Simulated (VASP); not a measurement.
Output of a VASP run:

File OSZICAR:
```
...
DAV:   1     0.987489496734E+02    0.98749E+02   -0.10294E+04  1640   0.127E+03
DAV:   2    -0.241612086109E+01   -0.10117E+03   -0.98432E+02  2000   0.262E+02
DAV:   3    -0.536376441557E+01   -0.29476E+01   -0.29448E+01  1772   0.414E+01
DAV:   4    -0.537726807796E+01   -0.13504E-01   -0.13503E-01  1850   0.330E+00
DAV:   5    -0.537738281931E+01   -0.11474E-03   -0.11474E-03  1796   0.295E-01    0.819E+00
DAV:   6    -0.527953358747E+01    0.97849E-01   -0.18027E-01  1640   0.340E+00    0.498E+00
DAV:   7    -0.527173580434E+01    0.77978E-02   -0.83818E-02  1742   0.200E+00    0.115E+00
DAV:   8    -0.527021229336E+01    0.15235E-02   -0.13149E-02  1634   0.987E-01    0.992E-02
DAV:   9    -0.527022099459E+01   -0.87012E-05   -0.62381E-04  1760   0.221E-01    0.545E-02
DAV:  10    -0.527022767671E+01   -0.66821E-05   -0.88226E-05  1716   0.786E-02    0.114E-02
DAV:  11    -0.527022444813E+01    0.32286E-05   -0.24733E-05  1682   0.462E-02    0.763E-03
DAV:  12    -0.527022436100E+01    0.87139E-07   -0.14394E-06  1210   0.115E-02
   1 F= 0.28437196E+01 E0= 0.28436781E+01  d E =0.284372E+01
       N       E                     dE             d eps       ncg     rms          rms(c)
DAV:   1    -0.107508313797E+02   -0.54806E+01   -0.12737E+02  1610   0.104E+02    0.172E+01
DAV:   2    -0.444398126441E+01    0.63069E+01   -0.14329E+01  1586   0.466E+01    0.551E+00
DAV:   3    -0.362859278551E+01    0.81539E+00   -0.23365E+00  1628   0.163E+01    0.258E+00
DAV:   4    -0.361550366067E+01    0.13089E-01   -0.89228E-02  1706   0.271E+00    0.144E+00
DAV:   5    -0.361643413810E+01   -0.93048E-03   -0.97055E-03  1712   0.863E-01    0.534E-01
DAV:   6    -0.361720368317E+01   -0.76955E-03   -0.17220E-03  1748   0.427E-01    0.140E-01
DAV:   7    -0.361714039490E+01    0.63288E-04   -0.13143E-04  1622   0.102E-01    0.121E-02
DAV:   8    -0.361714125813E+01   -0.86323E-06   -0.37558E-06  1748   0.170E-02
   2 F= 0.30345409E+01 E0= 0.30346493E+01  d E =0.190821E+00
       N       E                     dE             d eps       ncg     rms          rms(c)
DAV:   1    -0.733883681862E+01   -0.37217E+01   -0.50609E+01  1568   0.745E+01    0.914E+00
DAV:   2    -0.519885002926E+01    0.21400E+01   -0.35546E+00  1568   0.182E+01    0.429E+00
DAV:   3    -0.480263408778E+01    0.39622E+00   -0.12540E+00  1574   0.107E+01    0.362E+00
DAV:   4    -0.479443803374E+01    0.81961E-02   -0.30357E-02  1652   0.152E+00    0.975E-01
DAV:   5    -0.479229197171E+01    0.21461E-02   -0.11716E-02  1682   0.118E+00    0.146E-01
DAV:   6    -0.479218981889E+01    0.10215E-03   -0.47920E-04  1628   0.185E-01    0.584E-02
DAV:   7    -0.479218983450E+01   -0.15614E-07   -0.12911E-05  1718   0.282E-02    0.261E-02
DAV:   8    -0.479218684552E+01    0.29890E-05   -0.16893E-05  1598   0.458E-02    0.123E-02
DAV:   9    -0.479218632363E+01    0.52189E-06   -0.20225E-06   898   0.169E-02
   3 F= 0.27423728E+01 E0= 0.27425337E+01  d E =-.101347E+00
       N       E                     dE             d eps       ncg     rms          rms(c)
DAV:   1    -0.478132528289E+01    0.10862E-01   -0.74133E-03  1580   0.841E-01    0.110E-01
DAV:   2    -0.478098581990E+01    0.33946E-03   -0.62297E-04  1568   0.253E-01    0.456E-02
DAV:   3    -0.478093215404E+01    0.53666E-04   -0.19340E-04  1610   0.136E-01    0.335E-02
DAV:   4    -0.478093268503E+01   -0.53099E-06   -0.52447E-06  1664   0.201E-02
   4 F= 0.27423293E+01 E0= 0.27425037E+01  d E =-.101390E+00
```

File OUTCAR:
```
------------------------ aborting loop because EDIFF is reached ----------------------------------------
  FORCE on cell =-STRESS in cart. coord.  units (eV):
  Direction    XX          YY          ZZ          XY          YZ          ZX
  --------------------------------------------------------------------------------------
  Total        7.5076976      7.5076976      7.5076976      0.0000000      0.0000000     -0.0000000
  in kB      299.3793503    299.3793503    299.3793503      0.0000000      0.0000000     -0.0000000
  external PRESSURE =      -0.6206497 kB  Pullay stress =     300.0000000 kB
  volume of cell :       40.18
      direct lattice vectors                 reciprocal lattice vectors
     3.425036243  0.000000000  0.000000000     0.291967713  0.000000000  0.000000000
    -0.000000000  3.425036243  0.000000000    -0.000000000  0.291967713  0.000000000
    -0.000000000 -0.000000000  3.425036243    -0.000000000 -0.000000000  0.291967713
  FREE ENERGIE OF THE ION-ELECTRON SYSTEM (eV)
  ---------------------------------------------------
  free  energy   TOTEN  =        -4.7809326850 eV

  energy  without entropy=       -4.7804095878  energy(sigma->0) =       -4.78075832
  enthalpy is  TOTEN    =         2.7423293209 eV   P V=        7.5232620059

 reached required accuracy - stopping structural energy minimisation
```
(Selected blocks of OUTCAR.)

### POSCAR
```
TlBr
1
    3.5124254066    -0.0000000000    -0.0000000000
    0.0000000000     3.5124254066    -0.0000000000
    0.0000000000     0.0000000000     3.5124254066
Tl Br
1 1
Direct
  0.0000000000   0.0000000000   0.0000000000
  0.5000000000   0.5000000000   0.5000000000
```

Task: Reconstruct the remaining input files.

Result: One answer among several that fit: the input of the run itself, PBEsol GGA, plane waves, VASP's PBE PAW potentials (set 64).

**KPOINTS**
```
Regular mesh
0
Gamma
10 10 10
```

**INCAR**
```
SYSTEM = TlBr
PREC = Accurate
ENCUT = 500
EDIFF = 1E-6
NELM = 100
ALGO = Normal
LREAL = .FALSE.
LASPH = .TRUE.
ISMEAR = 1
SIGMA = 0.1
GGA = PS
LMAXMIX = 4
LWAVE = .FALSE.
LCHARG = .FALSE.
IBRION = 2
ISIF = 3
NSW = 40
EDIFFG = -0.02
PSTRESS = 300
```

POTCAR, in this order: Tl_d Br (PBE.64 set). Program: vasp_std.

Energy and stress use the plane-wave basis of the starting cell.

The compound is TlBr in the CsCl type structure. This run relaxes it under an external pressure of 30 GPa. Symmetry was kept, so distortions that lower it aren't found.
